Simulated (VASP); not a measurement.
# A VASP 6.6.1 single-point calculation on LaP

INCAR

```
NELECT = 17
LASPH = .TRUE.
LCHARG = .FALSE.
PREC = Accurate
SIGMA = 0.02
LREAL = .FALSE.
NELM = 120
ISMEAR = -1
GGA = PE
NSW = 0
EDIFF = 1E-7
ENCUT = 520
ISIF = 2
LWAVE = .FALSE.
IBRION = -1
NBANDS = 15
```

KPOINTS

```
KPOINTS created by Atomic Simulation Environment
0
Gamma
6 6 6
0 0 0
```

POSCAR

```
La P
 1.0000000000000000
     0.0000000000000000    3.2630147997000001    3.2630147997000001
     3.2630147997000001    0.0000000000000000    3.2630147997000001
     3.2630147997000001    3.2630147997000001    0.0000000000000000
 La  P
   1   1
Cartesian
  0.0000000000000000  0.0000000000000000  0.0000000000000000
  1.6315073998499998  1.6315073998499998  1.6315073998499998
```

The recommended PBE PAW datasets give the neutral cell 16 valence electrons.

Command

```
mpirun -np 1 vasp_std
```

Problem. Predict the outcome of this run.

Solution. It converged. Results: pressure 19.2 GPa.

OSZICAR

```
N       E                     dE             d eps       ncg     rms          rms(c)
DAV:   1     0.150383343258E+03    0.15038E+03   -0.58184E+03   480   0.130E+03
DAV:   2     0.133995207654E+02   -0.13698E+03   -0.12720E+03   568   0.208E+02
DAV:   3    -0.688479834353E+01   -0.20284E+02   -0.19880E+02   709   0.117E+02
DAV:   4    -0.784452919088E+01   -0.95973E+00   -0.94853E+00   859   0.199E+01
DAV:   5    -0.789004273339E+01   -0.45514E-01   -0.45404E-01   752   0.395E+00    0.504E+00
DAV:   6    -0.695185042834E+01    0.93819E+00   -0.32116E+00   669   0.665E+00    0.311E+00
DAV:   7    -0.693919804764E+01    0.12652E-01   -0.45950E-01   832   0.499E+00    0.197E+00
DAV:   8    -0.694606597718E+01   -0.68679E-02   -0.13366E-01   842   0.299E+00    0.431E-01
DAV:   9    -0.694384075126E+01    0.22252E-02   -0.11287E-02   850   0.893E-01    0.361E-01
DAV:  10    -0.694323031888E+01    0.61043E-03   -0.68688E-03   888   0.743E-01    0.129E-01
DAV:  11    -0.694332151409E+01   -0.91195E-04   -0.38987E-04   730   0.145E-01    0.572E-02
DAV:  12    -0.694331855058E+01    0.29635E-05   -0.55282E-05   785   0.487E-02    0.119E-02
DAV:  13    -0.694332286104E+01   -0.43105E-05   -0.21311E-05   807   0.557E-02    0.111E-02
DAV:  14    -0.694332076726E+01    0.20938E-05   -0.58654E-06   791   0.303E-02    0.177E-03
DAV:  15    -0.694332076379E+01    0.34697E-08   -0.40098E-07   705   0.327E-03
   1 F= -.69433208E+01 E0= -.69425695E+01  d E =-.150254E-02
```

Standard output (part)

```
POSCAR found type information on POSCAR LaP
 POSCAR found :  2 types and       2 ions
 LDA part: xc-table for (Slater+PW92), standard interpolation
 POSCAR, INCAR and KPOINTS ok, starting setup
 WAVECAR not read
 entering main loop
 the old and the new charge density differ
    0.504E+00
```

The cell is charged and sits in a uniform background.

On sound settings PBE gives a gap of 1.52 eV on its mesh and a pressure of 2.2 GPa for the intended cell.

Timing: the VASP run behind this (2 atoms in its input) took 11 s of wall time on one MPI rank of Intel Xeon 6975P-C. The host was shared with other jobs.
